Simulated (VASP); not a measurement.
A cell of Cu3Au (L1_2) near equilibrium:

```xyz
4
Lattice="3.7138 0.0000 0.0000 0.0000 3.7138 0.0000 0.0000 0.0000 3.7138" Properties=species:S:1:pos:R:3 pbc="T T T"
Cu     0.0000     1.8569     1.8569
Cu     1.8569     0.0000     1.8569
Cu     1.8569     1.8569     0.0000
Au     0.0000     0.0000     0.0000
```

The numbers are results of PBEsol GGA, VASP's PBE PAW potentials (set 64) (plane waves; VASP), not measurements.

| run | ΔE (meV/atom) | σxx | σyy | σzz | largest shear component, with its sign (GPa) |
|---|---|---|---|---|---|
| as it is | 0.0 | 0.44 | 0.44 | 0.44 | 0.00 |
| after one change | 8.0 | 5.92 | 5.63 | 5.92 | 0.00 |
Stress is in GPa, positive when the cell is compressed. Both runs use an 8×8×8 k-mesh and 0.1 eV smearing. Small differences between the normal stresses aren't converged at these settings, so don't derive shear constants from them.

Task: What was changed between the two runs?
A) isotropic strain of +3.0 %
B) uniaxial strain of -2.0 % along x
C) biaxial strain of -1.5 % in the xz plane
D) isotropic strain of +4.0 %

Result: C, biaxial strain of -1.5 % in the xz plane

The compound is Cu3Au in the L1_2 structure.
